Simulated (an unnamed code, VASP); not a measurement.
# ZnS in two plane-wave programs, part 2 of 2

One calculation is typed for both programs; each brings its own data sets. How far apart do they land? The cell is generated by rule, not measured, and may not be a known phase. Of the first pair: The structure shown is the start of the unnamed-code relaxation below; VASP solves that cell, so the two are compared at the walk's first step.

VASP 6.6.1 and the unnamed code.

So far: Set-up; the unnamed code: relaxation, PBE; VASP: single point, PBE, start cell, pair 1.

## Step 3: VASP: single point, PBE, start cell, pair 1 (continued)

Level of this step: PBE; plane waves and PAW (Zn, S); invented cell (VASP).

Numbers of over 12 decimals in the logs are rounded to 6 here.

From OUTCAR (step 3):

```text
ion  position               nearest neighbor table
   1  0.000  0.000  0.000-   4 2.30   6 2.43   6 2.43   6 2.43
   2  0.333  0.667  0.333-   5 2.30   4 2.43   4 2.43   4 2.43
   3  0.667  0.333  0.667-   6 2.30   5 2.43   5 2.43   5 2.43
   4  0.000  0.000  0.250-   1 2.30   2 2.43   2 2.43   2 2.43
   5  0.333  0.667  0.583-   2 2.30   3 2.43   3 2.43   3 2.43
   6  0.667  0.333  0.917-   3 2.30   1 2.43   1 2.43   1 2.43

  LATTYP: Found a hexagonal cell.
 ALAT       =     4.0020000000
 C/A-ratio  =     2.2952148926

 Subroutine GETGRP returns: Found  6 space group operations
 (whereof  6 operations were pure point group operations)

The static configuration has the point symmetry C_3v.

 Found     35 irreducible k-points:

   k-points           NKPTS =     35   k-points in BZ     NKDIM =     35   number of bands    NBANDS=     33

   dimension x,y,z NGX =    28 NGY =   28 NGZ =   60
   dimension x,y,z NGXF=    56 NGYF=   56 NGZF=  120

   ENCUT  =  400.0 eV  29.40 Ry    5.42 a.u.   6.53  6.53 14.98*2*pi/ulx,y,z

   NELECT =      54.0000    total number of electrons

 k-points in reciprocal lattice and weights: Automatic mesh
   0.00000000  0.00000000  0.00000000       0.004
   0.12500000 -0.00000000  0.00000000       0.023
   0.25000000 -0.00000000  0.00000000       0.023
   0.37500000 -0.00000000  0.00000000       0.023
   0.50000000 -0.00000000  0.00000000       0.012
   0.12500000  0.12500000  0.00000000       0.023
   0.25000000  0.12500000  0.00000000       0.047
   0.37500000  0.12500000  0.00000000       0.047
   0.25000000  0.25000000  0.00000000       0.023
[...]
0.25000000  0.25000000  0.50000000       0.023
   0.37500000  0.25000000  0.50000000       0.023

 average (electrostatic) potential at core
       1 -36.7668       2 -36.7668       3 -36.7668       4 -89.0737       5 -89.0738
       6 -89.0737

 E-fermi :   2.3811

 k-point     1 :       0.0000    0.0000    0.0000
  band No.  band energies     occupation
    ...
     23       0.6681      2.00000
     24       0.6681      2.00000
     25       1.3986      2.00000
     26       1.3986      2.00000
     27       1.5428      2.00000
     28       3.2194      0.00000
     29       4.4345      0.00000
     30       4.4345      0.00000
     31       7.6104      0.00000
     32       7.6104      0.00000
    ...

 k-point     2 :       0.1250   -0.0000    0.0000
  band No.  band energies     occupation
    ...
     23       0.3703      2.00000
     24       0.4778      2.00000
     25       0.7394      2.00000
     26       1.2297      2.00000
     27       1.4050      2.00000
     28       4.0479      0.00000
     29       5.0127      0.00000
     30       5.0507      0.00000
     31       7.5102      0.00000
     32       7.6246      0.00000
    ...

 k-point     3 :       0.2500   -0.0000    0.0000
  band No.  band energies     occupation
    ...
     23      -0.1922      2.00000
     24      -0.1641      2.00000
     25       0.5766      2.00000
     26       0.8582      2.00000
     27       0.9976      2.00000
     28       4.9986      0.00000
     29       5.4297      0.00000
     30       5.8591      0.00000
     31       6.7862      0.00000
     32       7.6869      0.00000
    ...

  Total       -4.2678908     -4.2678916      1.7167362     -0.0000000      0.0000000      0.0000000
  in kB      -53.6708659    -53.6708763     21.5888186     -0.0000000      0.0000000      0.0000000
  external PRESSURE =     -28.5843079 kB  Pullay stress =       0.0000000 kB

  energy-cutoff  :      400.00
  volume of cell :      127.40
      direct lattice vectors                 reciprocal lattice vectors
     4.002000000  0.000000000  0.000000000     0.249875062  0.144265421  0.000000000
    -2.001000000  3.465834000  0.000000000     0.000000000  0.288530841  0.000000000
     0.000000000  0.000000000  9.185450000     0.000000000  0.000000000  0.108867829

 POSITION                                       TOTAL-FORCE (eV/Angst)
 -----------------------------------------------------------------------------------
      0.00000      0.00000      0.00000        -0.000000     -0.000000     -0.359135
     -0.00000      2.31056      3.06182         0.000000      0.000000     -0.359135
      2.00100      1.15528      6.12363         0.000000     -0.000000     -0.359135
      0.00000      0.00000      2.29636         0.000000      0.000000      0.359135
     -0.00000      2.31056      5.35818         0.000000      0.000000      0.359135
      2.00100      1.15528      8.42000        -0.000000      0.000000      0.359135
 -----------------------------------------------------------------------------------
    total drift:                               -0.000005     -0.000016     -0.000633

  FREE ENERGIE OF THE ION-ELECTRON SYSTEM (eV)
  ---------------------------------------------------
  free  energy   TOTEN  =       -20.3665765354 eV

  energy  without entropy=      -20.3665765354  energy(sigma->0) =      -20.36657654

 total charge
# of ion       s       p       d       tot
------------------------------------------
    1        0.504   0.420   9.793  10.717
    2        0.504   0.420   9.793  10.717
    3        0.504   0.420   9.793  10.717
    4        1.319   2.401   0.000   3.720
    5        1.319   2.401   0.000   3.720
    6        1.319   2.401   0.000   3.720
--------------------------------------------------
tot          5.470   8.464  29.379  43.313

[... 3 further parts left out ...]
```

The run ends at a pressure of -2.86 GPa, with forces up to 0.36 eV/Å.

## Step 4: Side by side

Known differences besides the potentials themselves: fixed occupations in the unnamed code, narrow Gaussian smearing in VASP; the cutoff is 420 eV in the unnamed code and 400 eV in VASP. Total energies have different zeros and are not compared.

Forces (eV/Å; atoms numbered as in POSCAR):

| atom | unnamed code x, y, z | VASP x, y, z |
| --- | --- | --- |
| Zn1 | 0.000, 0.000, -0.354 | 0.000, 0.000, -0.359 |
| Zn2 | 0.000, 0.000, -0.354 | 0.000, 0.000, -0.359 |
| Zn3 | 0.000, 0.000, -0.354 | 0.000, 0.000, -0.359 |
| S4 | 0.000, 0.000, 0.354 | 0.000, 0.000, 0.359 |
| S5 | 0.000, 0.000, 0.354 | 0.000, 0.000, 0.359 |
| S6 | 0.000, 0.000, 0.354 | 0.000, 0.000, 0.359 |

The forces differ by 3.1 meV/Å r.m.s., which is 1.5 % of the r.m.s. force of 0.207 eV/Å (both taken over all components).

## Step 5: unnamed code: relaxation, PBE

This run makes the geometry at which the two programs are then compared. The cell compared in this pair holds 127.90 Å³, against 127.40 Å³ for the pair before.

The structure compared here is the end of the unnamed-code relaxation.

This is the run of step 2 again, met here at its other cell.

## Step 6: VASP: single point, PBE, cell relaxed in part, pair 2

The same cell, functional and mesh now go to VASP, with its own data sets.

Contents of INCAR:

```
SYSTEM = ZnS
PREC = Accurate
ENCUT = 500
EDIFF = 1E-06
NELM = 120
ISMEAR = 0
SIGMA = 0.01
LREAL = .FALSE.
ALGO = Normal
GGA = PE
NBANDS = 33
LORBIT = 11
LWAVE = .FALSE.
LCHARG = .FALSE.
ISIF = 2
LASPH = .TRUE.
GGA_COMPAT = .FALSE.
EFERMI = MIDGAP
KPAR = 2
```

Contents of POSCAR:

```
ZnS
1.0
    4.0020000000      0.0000000000      0.0000000000
   -2.0010000000      3.4658336659      0.0000000000
    0.0000000000      0.0000000000      9.2208860200
Zn S
3 3
Direct
    0.0000000000      0.0000000000      0.9970114576
    0.3333333333      0.6666666667      0.3303447909
    0.6666666667      0.3333333333      0.6636781242
    0.0000000000      0.0000000000      0.2529885424
    0.3333333333      0.6666666667      0.5863218758
    0.6666666667      0.3333333333      0.9196552091
```

Contents of KPOINTS:

```
Automatic mesh
0
Gamma
8 8 4
0 0 0
```

Potentials, in the order of the species: Zn and S (PBE family, release 64).

Command:

```bash
mpirun -np 2 vasp_std
```

Log:

```text
[... set-up lines as in an earlier step ...]
 entering main loop
       N       E                     dE             d eps       ncg     rms          rms(c)
DAV:   1     0.392111360642E+03    0.39211E+03   -0.25019E+04  2310   0.188E+03
DAV:   2     0.232472877893E+02   -0.36886E+03   -0.35949E+03  2399   0.402E+02
DAV:   3    -0.202988500160E+02   -0.43546E+02   -0.43250E+02  2720   0.135E+02
DAV:   4    -0.216884903795E+02   -0.13896E+01   -0.13862E+01  2702   0.245E+01
[...]
DAV:  13    -0.204025785914E+02   -0.28675E-05   -0.10496E-05  2688   0.252E-02    0.915E-03
DAV:  14    -0.204025807145E+02   -0.21231E-05   -0.32743E-06  1981   0.857E-03    0.492E-03
DAV:  15    -0.204025806769E+02    0.37589E-07   -0.17205E-07  1900   0.360E-03
   1 F= -.20402581E+02 E0= -.20402581E+02  d E =0.000000E+00
```

Parts of OUTCAR (step 6):

```text
  Total       -3.9654983     -3.9654983      0.0921975      0.0000000      0.0000000      0.0000000
  in kB      -49.6764898    -49.6764898      1.1549740      0.0000000      0.0000000      0.0000000
  external PRESSURE =     -32.7326685 kB  Pullay stress =       0.0000000 kB

 POSITION                                       TOTAL-FORCE (eV/Angst)
 -----------------------------------------------------------------------------------
      0.00000      0.00000      9.19333         0.000000      0.000000     -0.003257
     -0.00000      2.31056      3.04607         0.000000      0.000000     -0.003257
      2.00100      1.15528      6.11970         0.000000      0.000000     -0.003257
      0.00000      0.00000      2.33278        -0.000000     -0.000000      0.003257
     -0.00000      2.31056      5.40641         0.000000      0.000000      0.003257
      2.00100      1.15528      8.48004        -0.000000     -0.000000      0.003257
 -----------------------------------------------------------------------------------
    total drift:                               -0.000003     -0.000001      0.000249

  FREE ENERGIE OF THE ION-ELECTRON SYSTEM (eV)
  ---------------------------------------------------
  free  energy   TOTEN  =       -20.4025806769 eV

  energy  without entropy=      -20.4025806769  energy(sigma->0) =      -20.40258068

[... 1 part as in an earlier step ...]

[... 2 further parts left out ...]
[key lines of the parts left out:]
E-fermi :   2.3600
```

The run ends at a pressure of -3.27 GPa, with forces up to 0.0033 eV/Å.

## Step 7: Differences

What differs besides the data sets and the points named for the pairs above, as far as they apply: the cutoff is 420 eV in the unnamed code and 500 eV in VASP; the unnamed code's pressure holds a Pulay correction, VASP's none. Total energies have different zeros and are not compared.

Compared:

| quantity | unnamed code | VASP | difference |
| --- | --- | --- | --- |
| pressure (GPa) | -3.37 | -3.27 | -0.10 |
| gap on the k mesh (eV) | 1.589 | 1.590 | -0.001 |

The largest component of a force difference here is 3 meV/Å. A gap on the mesh is an upper bound, since the band edges may lie between its points.

## Step 8: Outcome

* r.m.s. force difference (single point, PBE, start cell, pair 1): 1.5 % of the r.m.s. force
* difference in gap on the k mesh (single point, PBE, cell relaxed in part, pair 2): -6.7e-4 eV

The r.m.s. force difference is 1.5 % of the r.m.s. force (single point, PBE, start cell, pair 1), within the 3 % picked in this series as the mark of a large difference. Such differences can come from data sets, numerical settings and the points named under the comparisons, not from the functional's error against experiment.

[Lines on the potential files, build, host, timing and source positions are cut from VASP's logs without a mark.]

[Logs are printed without paths, hosts, clocks, repeated set-up lines and the standing remarks that a program may print on its own settings, such as how far it seeks lower states.]

[Hosts, paths, dates, database ids (printed as entryN), source tags and the programs' standing remarks are cut or masked in the printed files.]

[VASP runs that did not converge can be left out without a line of their own.]
